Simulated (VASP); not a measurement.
Output of a VASP run:

OSZICAR:
```
...
   6 F= -.10594999E+02 E0= -.10594999E+02  d E =-.198415E-04  mag=     2.0000
       N       E                     dE             d eps       ncg     rms          rms(c)
DAV:   1    -0.105951966824E+02   -0.19812E-03   -0.69551E-03  3746   0.800E-01    0.910E-02
DAV:   2    -0.105950551543E+02    0.14153E-03   -0.28701E-04  3893   0.162E-01    0.345E-02
DAV:   3    -0.105950417997E+02    0.13355E-04   -0.79040E-05  4215   0.792E-02    0.124E-02
DAV:   4    -0.105950427528E+02   -0.95312E-06   -0.16437E-06  3162   0.150E-02
   7 F= -.10595043E+02 E0= -.10595043E+02  d E =-.639146E-04  mag=     2.0000
       N       E                     dE             d eps       ncg     rms          rms(c)
DAV:   1    -0.105956752371E+02   -0.63344E-03   -0.27839E-02  3740   0.160E+00    0.182E-01
DAV:   2    -0.105951088344E+02    0.56640E-03   -0.11485E-03  3887   0.324E-01    0.691E-02
DAV:   3    -0.105950551589E+02    0.53676E-04   -0.31740E-04  4219   0.158E-01    0.248E-02
DAV:   4    -0.105950590192E+02   -0.38603E-05   -0.67106E-06  3878   0.301E-02    0.710E-03
DAV:   5    -0.105950583410E+02    0.67814E-06   -0.87640E-07  2157   0.105E-02
   8 F= -.10595058E+02 E0= -.10595058E+02  d E =-.795028E-04  mag=     2.0000
       N       E                     dE             d eps       ncg     rms          rms(c)
DAV:   1    -0.105951256288E+02   -0.66610E-04   -0.28372E-03  3746   0.510E-01    0.576E-02
DAV:   2    -0.105950687790E+02    0.56850E-04   -0.11663E-04  3908   0.103E-01    0.217E-02
DAV:   3    -0.105950634692E+02    0.53098E-05   -0.31616E-05  4207   0.500E-02    0.775E-03
DAV:   4    -0.105950638466E+02   -0.37742E-06   -0.63443E-07  2123   0.940E-03
   9 F= -.10595064E+02 E0= -.10595064E+02  d E =-.850084E-04  mag=     2.0000
       N       E                     dE             d eps       ncg     rms          rms(c)
DAV:   1    -0.105951081445E+02   -0.44675E-04   -0.12208E-03  3746   0.342E-01    0.440E-02
DAV:   2    -0.105950749567E+02    0.33188E-04   -0.66233E-05  3836   0.753E-02    0.162E-02
DAV:   3    -0.105950719817E+02    0.29751E-05   -0.16621E-05  4067   0.354E-02    0.522E-03
DAV:   4    -0.105950721123E+02   -0.13061E-06   -0.32179E-07  1902   0.649E-03
  10 F= -.10595072E+02 E0= -.10595072E+02  d E =-.826573E-05  mag=     2.0000
       N       E                     dE             d eps       ncg     rms          rms(c)
DAV:   1    -0.105952718964E+02   -0.19991E-03   -0.62351E-03  3740   0.773E-01    0.100E-01
DAV:   2    -0.105951011291E+02    0.17077E-03   -0.33846E-04  3839   0.170E-01    0.374E-02
DAV:   3    -0.105950854502E+02    0.15679E-04   -0.85562E-05  4081   0.805E-02    0.125E-02
DAV:   4    -0.105950861486E+02   -0.69838E-06   -0.17522E-06  3488   0.152E-02
  11 F= -.10595086E+02 E0= -.10595086E+02  d E =-.223020E-04  mag=     2.0000
       N       E                     dE             d eps       ncg     rms          rms(c)
DAV:   1    -0.105958369345E+02   -0.75148E-03   -0.24911E-02  3740   0.154E+00    0.201E-01
DAV:   2    -0.105951548993E+02    0.68204E-03   -0.13495E-03  3842   0.340E-01    0.747E-02
DAV:   3    -0.105950920709E+02    0.62828E-04   -0.34218E-04  4087   0.161E-01    0.249E-02
DAV:   4    -0.105950948616E+02   -0.27907E-05   -0.70588E-06  3929   0.305E-02    0.814E-03
DAV:   5    -0.105950936280E+02    0.12336E-05   -0.12445E-06  2361   0.132E-02    0.383E-03
DAV:   6    -0.105950936250E+02    0.30511E-08   -0.23391E-07  1879   0.517E-03
  12 F= -.10595094E+02 E0= -.10595094E+02  d E =-.297784E-04  mag=     2.0000
```

OUTCAR:
```
------------------------ aborting loop because EDIFF is reached ----------------------------------------
  FORCE on cell =-STRESS in cart. coord.  units (eV):
  Direction    XX          YY          ZZ          XY          YZ          ZX
  --------------------------------------------------------------------------------------
  Total       -0.0109771     -0.0109771      0.0126239      0.0000000      0.0000000      0.0000000
  in kB       -0.6012764     -0.6012766      0.6914804      0.0000000      0.0000000      0.0000000
  external PRESSURE =      -0.1703576 kB  Pullay stress =       0.0000000 kB
  volume of cell :       29.25
      direct lattice vectors                 reciprocal lattice vectors
     1.566344334  0.904329456  3.441593503     0.319214613  0.184298615  0.096854359
    -1.566344334  0.904329456  3.441593503    -0.319214613  0.184298615  0.096854359
     0.000000000 -1.808658913  3.441593503     0.000000000 -0.368597231  0.096854359
 POSITION                                       TOTAL-FORCE (eV/Angst)
 -----------------------------------------------------------------------------------
      0.00000      0.00000      9.71333        -0.000000     -0.000000     -0.002199
      0.00000      0.00000      0.61145         0.000000      0.000000      0.002199
 -----------------------------------------------------------------------------------
    total drift:                               -0.000000     -0.000000      0.000000
  FREE ENERGIE OF THE ION-ELECTRON SYSTEM (eV)
  ---------------------------------------------------
  free  energy   TOTEN  =       -10.5950936250 eV

  energy  without entropy=      -10.5950936250  energy(sigma->0) =      -10.59509362

 total charge

# of ion       s       p       d       tot
------------------------------------------
    1        1.603   3.282   0.000   4.885
    2        1.603   3.282   0.000   4.885
--------------------------------------------------
tot          3.207   6.564   0.000   9.771

 magnetization (x)

# of ion       s       p       d       tot
------------------------------------------
    1        0.009   0.798   0.000   0.807
    2        0.009   0.798   0.000   0.807
--------------------------------------------------
tot          0.018   1.596   0.000   1.614

 reached required accuracy - stopping structural energy minimisation
```
(Selected blocks of OUTCAR.)

POSCAR:
```
O
1
    1.5609661328     0.9012243493     3.4215068907
   -1.5609661328     0.9012243493     3.4215068907
    0.0000000000    -1.8024486986     3.4215068907
O
2
Direct
  0.9404488397   0.9404488397   0.9404488397
  0.0595511603   0.0595511603   0.0595511603
```

Write an INCAR and KPOINTS that could have produced this output.

Several could match; the one computed here: the input of the run itself, LDA (Ceperley-Alder, Perdew-Zunger), plane waves, VASP's LDA PAW potentials (set 64).

**KPOINTS**
```
K-points
0
Gamma
 9 9 9
0 0 0
```

INCAR:
```
SYSTEM = O
PREC = Accurate
ENCUT = 520
EDIFF = 1E-6
NELM = 100
ALGO = Normal
LREAL = .FALSE.
LASPH = .TRUE.
ISMEAR = 0
SIGMA = 0.05
ISPIN = 2
LORBIT = 10
LWAVE = .FALSE.
LCHARG = .FALSE.
IBRION = 2
ISIF = 3
NSW = 60
EDIFFG = -0.01
```

POTCAR, in this order: O (LDA.64 set). Program: vasp_std. The INCAR's line for the spin-polarised start is left out here.

The run has a spin-polarised start. Other spin orders were not tried in this run.

The structure comes from a computed database's O entry (R-3m); how it stands against other phases isn't given here. This run relaxes it. Symmetry was kept, so distortions that lower it aren't found. The start is the result of an earlier pass.
